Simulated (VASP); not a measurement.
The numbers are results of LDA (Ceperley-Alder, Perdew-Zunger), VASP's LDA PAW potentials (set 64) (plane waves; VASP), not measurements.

Input for VASP

**INCAR**
```
SYSTEM = Pt
PREC = Accurate
ENCUT = 400
EDIFF = 1E-7
NELM = 100
ALGO = Normal
LREAL = .FALSE.
LASPH = .TRUE.
ISMEAR = 1
SIGMA = 0.1
LMAXMIX = 6
LWAVE = .FALSE.
LCHARG = .FALSE.
IBRION = 6
NFREE = 2
POTIM = 0.015
NSW = 1
ISIF = 2
LPHON_DISPERSION = .TRUE.
```

KPOINTS:
```
Automatic mesh
0
Gamma
3 3 3
0 0 0
```

### QPOINTS
```
k-points along high-symmetry lines
13
Line-mode
Cartesian
  0.000000   0.000000   0.000000 ! GAMMA
  0.000000   0.258392   0.000000 ! X

  0.000000   0.258392   0.000000 ! X
  0.064598   0.258392   0.064598 ! U

  0.193794   0.193794   0.000000 ! K
  0.000000   0.000000   0.000000 ! GAMMA

  0.000000   0.000000   0.000000 ! GAMMA
  0.129196   0.129196   0.129196 ! L

  0.129196   0.129196   0.129196 ! L
  0.129196   0.258392   0.000000 ! W

  0.129196   0.258392   0.000000 ! W
  0.000000   0.258392   0.000000 ! X
```

POSCAR:
```
Pt
1
    0.0000000000     7.7401674152     7.7401674152
    7.7401674152     0.0000000000     7.7401674152
    7.7401674152     7.7401674152     0.0000000000
Pt
64
Direct
  0.0000000000   0.0000000000   0.0000000000
  0.0000000000   0.0000000000   0.2500000000
  0.0000000000   0.0000000000   0.5000000000
  0.0000000000   0.0000000000   0.7500000000
  0.0000000000   0.2500000000   0.0000000000
  0.0000000000   0.2500000000   0.2500000000
  0.0000000000   0.2500000000   0.5000000000
  0.0000000000   0.2500000000   0.7500000000
  0.0000000000   0.5000000000   0.0000000000
  0.0000000000   0.5000000000   0.2500000000
  0.0000000000   0.5000000000   0.5000000000
  0.0000000000   0.5000000000   0.7500000000
  0.0000000000   0.7500000000   0.0000000000
  0.0000000000   0.7500000000   0.2500000000
  0.0000000000   0.7500000000   0.5000000000
  0.0000000000   0.7500000000   0.7500000000
  0.2500000000   0.0000000000   0.0000000000
  0.2500000000   0.0000000000   0.2500000000
  0.2500000000   0.0000000000   0.5000000000
  0.2500000000   0.0000000000   0.7500000000
  0.2500000000   0.2500000000   0.0000000000
  0.2500000000   0.2500000000   0.2500000000
  0.2500000000   0.2500000000   0.5000000000
  0.2500000000   0.2500000000   0.7500000000
  0.2500000000   0.5000000000   0.0000000000
  0.2500000000   0.5000000000   0.2500000000
  0.2500000000   0.5000000000   0.5000000000
  0.2500000000   0.5000000000   0.7500000000
  0.2500000000   0.7500000000   0.0000000000
  0.2500000000   0.7500000000   0.2500000000
  0.2500000000   0.7500000000   0.5000000000
  0.2500000000   0.7500000000   0.7500000000
  0.5000000000   0.0000000000   0.0000000000
  0.5000000000   0.0000000000   0.2500000000
  0.5000000000   0.0000000000   0.5000000000
  0.5000000000   0.0000000000   0.7500000000
  0.5000000000   0.2500000000   0.0000000000
  0.5000000000   0.2500000000   0.2500000000
  0.5000000000   0.2500000000   0.5000000000
  0.5000000000   0.2500000000   0.7500000000
  0.5000000000   0.5000000000   0.0000000000
  0.5000000000   0.5000000000   0.2500000000
  0.5000000000   0.5000000000   0.5000000000
  0.5000000000   0.5000000000   0.7500000000
  0.5000000000   0.7500000000   0.0000000000
  0.5000000000   0.7500000000   0.2500000000
  0.5000000000   0.7500000000   0.5000000000
  0.5000000000   0.7500000000   0.7500000000
  0.7500000000   0.0000000000   0.0000000000
  0.7500000000   0.0000000000   0.2500000000
  0.7500000000   0.0000000000   0.5000000000
  0.7500000000   0.0000000000   0.7500000000
  0.7500000000   0.2500000000   0.0000000000
  0.7500000000   0.2500000000   0.2500000000
  0.7500000000   0.2500000000   0.5000000000
  0.7500000000   0.2500000000   0.7500000000
  0.7500000000   0.5000000000   0.0000000000
  0.7500000000   0.5000000000   0.2500000000
  0.7500000000   0.5000000000   0.5000000000
  0.7500000000   0.5000000000   0.7500000000
  0.7500000000   0.7500000000   0.0000000000
  0.7500000000   0.7500000000   0.2500000000
  0.7500000000   0.7500000000   0.5000000000
  0.7500000000   0.7500000000   0.7500000000
```

POTCAR, in this order: Pt (LDA.64 set). Program: vasp_std.

What VASP printed:

### OUTCAR
```
 ion  position               nearest neighbor table
   1  0.000  0.000  0.000-   2 2.74   4 2.74   5 2.74   8 2.74  13 2.74  14 2.74  17 2.74  20 2.74
                            29 2.74  49 2.74  50 2.74  53 2.74
   2  0.000  0.000  0.250-   1 2.74   3 2.74   5 2.74   6 2.74  14 2.74  15 2.74  17 2.74  18 2.74
                            30 2.74  50 2.74  51 2.74  54 2.74
   3  0.000  0.000  0.500-   2 2.74   4 2.74   6 2.74   7 2.74  15 2.74  16 2.74  18 2.74  19 2.74
                            31 2.74  51 2.74  52 2.74  55 2.74
   4  0.000  0.000  0.750-   1 2.74   3 2.74   7 2.74   8 2.74  13 2.74  16 2.74  19 2.74  20 2.74
                            32 2.74  49 2.74  52 2.74  56 2.74
   5  0.000  0.250  0.000-   1 2.74   2 2.74   6 2.74   8 2.74   9 2.74  12 2.74  17 2.74  21 2.74
                            24 2.74  53 2.74  54 2.74  57 2.74
   6  0.000  0.250  0.250-   2 2.74   3 2.74   5 2.74   7 2.74   9 2.74  10 2.74  18 2.74  21 2.74
                            22 2.74  54 2.74  55 2.74  58 2.74
   7  0.000  0.250  0.500-   3 2.74   4 2.74   6 2.74   8 2.74  10 2.74  11 2.74  19 2.74  22 2.74
                            23 2.74  55 2.74  56 2.74  59 2.74
   8  0.000  0.250  0.750-   1 2.74   4 2.74   5 2.74   7 2.74  11 2.74  12 2.74  20 2.74  23 2.74
                            24 2.74  53 2.74  56 2.74  60 2.74
   9  0.000  0.500  0.000-   5 2.74   6 2.74  10 2.74  12 2.74  13 2.74  16 2.74  21 2.74  25 2.74
                            28 2.74  57 2.74  58 2.74  61 2.74
  10  0.000  0.500  0.250-   6 2.74   7 2.74   9 2.74  11 2.74  13 2.74  14 2.74  22 2.74  25 2.74
                            26 2.74  58 2.74  59 2.74  62 2.74
  11  0.000  0.500  0.500-   7 2.74   8 2.74  10 2.74  12 2.74  14 2.74  15 2.74  23 2.74  26 2.74
                            27 2.74  59 2.74  60 2.74  63 2.74
  12  0.000  0.500  0.750-   5 2.74   8 2.74   9 2.74  11 2.74  15 2.74  16 2.74  24 2.74  27 2.74
                            28 2.74  57 2.74  60 2.74  64 2.74
...
```

### OSZICAR
```
       N       E                     dE             d eps       ncg     rms          rms(c)
DAV:   1     0.374756547660E+04    0.37476E+04   -0.27779E+05  3072   0.132E+03
DAV:   2    -0.305290879024E+03   -0.40529E+04   -0.38442E+04  3280   0.327E+02
DAV:   3    -0.502037210806E+03   -0.19675E+03   -0.17886E+03  3312   0.650E+01
DAV:   4    -0.507140694709E+03   -0.51035E+01   -0.50437E+01  3352   0.983E+00
DAV:   5    -0.507274631816E+03   -0.13394E+00   -0.13376E+00  3576   0.131E+00    0.119E+02
DAV:   6    -0.483431660310E+03    0.23843E+02   -0.50208E+01  3176   0.131E+01    0.616E+01
DAV:   7    -0.480434487692E+03    0.29972E+01   -0.13522E+01  3320   0.645E+00    0.147E+01
DAV:   8    -0.480025381571E+03    0.40911E+00   -0.21986E+00  3128   0.282E+00    0.573E+00
DAV:   9    -0.479999597268E+03    0.25784E-01   -0.58205E-02  3216   0.481E-01    0.602E-01
DAV:  10    -0.479999635236E+03   -0.37968E-04   -0.52448E-04  3432   0.366E-02    0.233E-01
DAV:  11    -0.479999612868E+03    0.22368E-04   -0.25885E-04  3216   0.300E-02    0.167E-02
DAV:  12    -0.479999612244E+03    0.62304E-06   -0.40864E-06  3304   0.392E-03    0.354E-03
DAV:  13    -0.479999612206E+03    0.38672E-07   -0.10333E-07  1792   0.597E-04
   1 F= -.47999961E+03 E0= -.47994865E+03  d E =-.152878E+00
 Found     1 degrees of freedom:
       N       E                     dE             d eps       ncg     rms          rms(c)
DAV:   1    -0.479997030284E+03    0.25820E-02   -0.12386E+00  4688   0.145E+00    0.152E-01
DAV:   2    -0.479998247232E+03   -0.12169E-02   -0.12346E-02  4832   0.194E-01    0.146E-01
DAV:   3    -0.479998185809E+03    0.61422E-04   -0.37213E-04  4904   0.447E-02    0.798E-02
DAV:   4    -0.479998137648E+03    0.48161E-04   -0.27388E-04  4856   0.440E-02    0.114E-01
DAV:   5    -0.479998105675E+03    0.31974E-04   -0.19183E-04  4832   0.414E-02    0.750E-02
DAV:   6    -0.479998082125E+03    0.23550E-04   -0.97056E-05  4864   0.296E-02    0.358E-02
DAV:   7    -0.479998074986E+03    0.71387E-05   -0.20263E-05  4872   0.137E-02    0.114E-02
DAV:   8    -0.479998072568E+03    0.24184E-05   -0.43812E-06  4760   0.412E-03    0.772E-03
DAV:   9    -0.479998071778E+03    0.79007E-06   -0.13999E-06  4824   0.284E-03    0.465E-03
DAV:  10    -0.479998071437E+03    0.34011E-06   -0.11923E-06  4792   0.193E-03    0.312E-03
DAV:  11    -0.479998071375E+03    0.62559E-07   -0.15037E-07  2776   0.115E-03
   2 F= -.47999807E+03 E0= -.47994712E+03  d E =-.152859E+00
       N       E                     dE             d eps       ncg     rms          rms(c)
DAV:   1    -0.479994490072E+03    0.35814E-02   -0.43941E+00  4608   0.258E+00    0.299E-01
DAV:   2    -0.479998722748E+03   -0.42327E-02   -0.43157E-02  4832   0.365E-01    0.295E-01
DAV:   3    -0.479998489550E+03    0.23320E-03   -0.13199E-03  4920   0.868E-02    0.160E-01
DAV:   4    -0.479998292377E+03    0.19717E-03   -0.11116E-03  4848   0.843E-02    0.212E-01
DAV:   5    -0.479998188375E+03    0.10400E-03   -0.69180E-04  4832   0.822E-02    0.138E-01
DAV:   6    -0.479998115073E+03    0.73302E-04   -0.32639E-04  4888   0.553E-02    0.707E-02
DAV:   7    -0.479998084664E+03    0.30409E-04   -0.71580E-05  4872   0.261E-02    0.212E-02
DAV:   8    -0.479998075668E+03    0.89968E-05   -0.18670E-05  4776   0.814E-03    0.152E-02
DAV:   9    -0.479998072501E+03    0.31670E-05   -0.61235E-06  4848   0.581E-03    0.825E-03
DAV:  10    -0.479998071601E+03    0.89921E-06   -0.32529E-06  4864   0.341E-03    0.566E-03
DAV:  11    -0.479998071420E+03    0.18143E-06   -0.55069E-07  4760   0.210E-03    0.315E-03
DAV:  12    -0.479998071384E+03    0.36038E-07   -0.13643E-07  2592   0.117E-03
   3 F= -.47999807E+03 E0= -.47994712E+03  d E =-.152859E+00
```

**OUTCAR**
```
------------------------ aborting loop because EDIFF is reached ----------------------------------------
  FORCE on cell =-STRESS in cart. coord.  units (eV):
  Direction    XX          YY          ZZ          XY          YZ          ZX
  --------------------------------------------------------------------------------------
  Total       39.8538326     39.8548426     39.8548426     -0.0000000      0.0000000      0.0000000
  in kB       68.8493138     68.8510586     68.8510586     -0.0000000      0.0000000      0.0000000
  external PRESSURE =      68.8504770 kB  Pullay stress =       0.0000000 kB
  volume of cell :      927.43
      direct lattice vectors                 reciprocal lattice vectors
     0.000000000  7.740167415  7.740167415    -0.064598086  0.064598086  0.064598086
     7.740167415  0.000000000  7.740167415     0.064598086 -0.064598086  0.064598086
     7.740167415  7.740167415  0.000000000     0.064598086  0.064598086 -0.064598086
 POSITION                                       TOTAL-FORCE (eV/Angst)
 -----------------------------------------------------------------------------------
     -0.01500      0.00000      0.00000         0.205855      0.000000      0.000000
      1.93504      1.93504      0.00000        -0.027964     -0.032442      0.000000
      3.87008      3.87008      0.00000         0.004473      0.003808      0.000000
      5.80513      5.80513      0.00000        -0.029321     -0.034199      0.000000
      1.93504      0.00000      1.93504        -0.027964      0.000000     -0.032442
      3.87008      1.93504      1.93504        -0.001358     -0.000980     -0.000980
      5.80513      3.87008      1.93504        -0.000194     -0.001015      0.001014
      7.74017      5.80513      1.93504         0.006527      0.000007     -0.000007
      3.87008      0.00000      3.87008         0.004473      0.000000      0.003808
      5.80513      1.93504      3.87008        -0.000194      0.001014     -0.001015
      7.74017      3.87008      3.87008         0.001419      0.000000      0.000000
      9.67521      5.80513      3.87008        -0.000194      0.001014     -0.000983
      5.80513      0.00000      5.80513        -0.029321      0.000000     -0.034199
      7.74017      1.93504      5.80513         0.006527     -0.000007      0.000007
      9.67521      3.87008      5.80513        -0.000194     -0.000983      0.001014
     11.61025      5.80513      5.80513        -0.001425     -0.001020     -0.001020
      0.00000      1.93504      1.93504         0.006527     -0.000007     -0.000007
      1.93504      3.87008      1.93504        -0.000194     -0.000983     -0.001014
      3.87008      5.80513      1.93504        -0.001425     -0.001020      0.001020
      5.80513      7.74017      1.93504        -0.029321      0.000000      0.034199
      1.93504      1.93504      3.87008        -0.000194     -0.001014     -0.000983
      3.87008      3.87008      3.87008        -0.002367      0.000000      0.000000
      5.80513      5.80513      3.87008        -0.000194     -0.001014      0.001015
      7.74017      7.74017      3.87008         0.000525      0.000000     -0.000005
      3.87008      1.93504      5.80513        -0.001425      0.001020     -0.001020
      5.80513      3.87008      5.80513        -0.000194      0.001015     -0.001014
      7.74017      5.80513      5.80513         0.000987     -0.000025     -0.000025
      9.67521      7.74017      5.80513         0.000487      0.000000      0.000424
      5.80513      1.93504      7.74017        -0.029321      0.034199      0.000000
      7.74017      3.87008      7.74017         0.000525     -0.000005      0.000000
      9.67521      5.80513      7.74017         0.000487      0.000424      0.000000
     11.61025      7.74017      7.74017        -0.005681      0.000000      0.000000
      0.00000      3.87008      3.87008         0.001419      0.000000      0.000000
      1.93504      5.80513      3.87008        -0.000194      0.001014      0.000983
      3.87008      7.74017      3.87008         0.004473      0.000000     -0.003808
      5.80513      9.67521      3.87008        -0.000194      0.001014      0.001015
      1.93504      3.87008      5.80513        -0.000194      0.000983      0.001014
      3.87008      5.80513      5.80513        -0.001358      0.000980      0.000980
      5.80513      7.74017      5.80513         0.000462      0.000000     -0.000433
      7.74017      9.67521      5.80513         0.000987      0.000025     -0.000025
      3.87008      3.87008      7.74017         0.004473     -0.003808      0.000000
      5.80513      5.80513      7.74017         0.000462     -0.000433      0.000000
      7.74017      7.74017      7.74017        -0.003182      0.000000      0.000000
      9.67521      9.67521      7.74017         0.000487     -0.000424      0.000000
      5.80513      3.87008      9.67521        -0.000194      0.001015      0.001014
      7.74017      5.80513      9.67521         0.000987     -0.000025      0.000025
      9.67521      7.74017      9.67521         0.000487      0.000000     -0.000424
     11.61025      9.67521      9.67521        -0.001425      0.001020      0.001020
      0.00000      5.80513      5.80513         0.006527      0.000007      0.000007
      1.93504      7.74017      5.80513        -0.027964      0.000000      0.032442
      3.87008      9.67521      5.80513        -0.001358     -0.000980      0.000980
      5.80513     11.61025      5.80513        -0.000194     -0.001015     -0.001014
      1.93504      5.80513      7.74017        -0.027964      0.032442      0.000000
      3.87008      7.74017      7.74017        -0.005566      0.000000      0.000000
      5.80513      9.67521      7.74017         0.000462      0.000433      0.000000
      7.74017     11.61025      7.74017         0.000525      0.000005      0.000000
      3.87008      5.80513      9.67521        -0.001358      0.000980     -0.000980
      5.80513      7.74017      9.67521         0.000462      0.000000      0.000433
      7.74017      9.67521      9.67521         0.000987      0.000025      0.000025
      9.67521     11.61025      9.67521        -0.000194      0.000983     -0.001014
      5.80513      5.80513     11.61025        -0.000194     -0.001014     -0.001015
      7.74017      7.74017     11.61025         0.000525      0.000000      0.000005
      9.67521      9.67521     11.61025        -0.000194     -0.001014      0.000983
     11.61025     11.61025     11.61025        -0.002367      0.000000      0.000000
 -----------------------------------------------------------------------------------
    total drift:                                0.000609      0.000000      0.000000
  FREE ENERGIE OF THE ION-ELECTRON SYSTEM (eV)
  ---------------------------------------------------
  free  energy   TOTEN  =      -479.9980713839 eV

  energy  without entropy=     -479.8452123981  energy(sigma->0) =     -479.94711839
```
(Selected blocks of OUTCAR.)

The cell is a supercell, built from Pt (fcc).
